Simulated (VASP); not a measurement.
Runs of VASP 6.6.1 on AlC3H9. The cell holds a molecule in a box, 13 atoms: a = 15.282 Å, b = 15.782 Å, c = 16.282 Å, α = 90.00°, β = 90.00°, γ = 90.00°. 

```tsv
task	level	cell	atoms held fixed (from 0)	gap on the mesh (eV)	largest force (eV/Å)
single point	RPBE	as given	-	5.10	(a)
single point	optB86b-vdW	as given	-	5.01	0.07
relaxation of the atoms	PBE+D3(BJ)	atoms relaxed	[0]	5.06	-
single point	PBE	as given	-	5.06	0.05
single point	RPBE+D3(BJ)	as given	-	5.10	0.05
```

Alike in all rows: potentials or basis VASP PAW PBE potentials, release 64 (Al, C, H); no spin polarisation; k mesh 1 × 1 × 1; cutoff (eV) 400; smearing gaussian 0.01 eV.

Q: Fill in the values left out.

A: (a) 0.11.

Caveats: the PAW data sets were made with another functional, which shifts forces and pressure a little (some runs).

Run times: 5 timed runs behind this (inputs of 13 atoms) needed 43 s to 11 min of wall time each (median 49 s), on 4 MPI ranks of Intel Xeon 6975P-C (Granite Rapids). The hosts were shared with other jobs, which can slow a run.
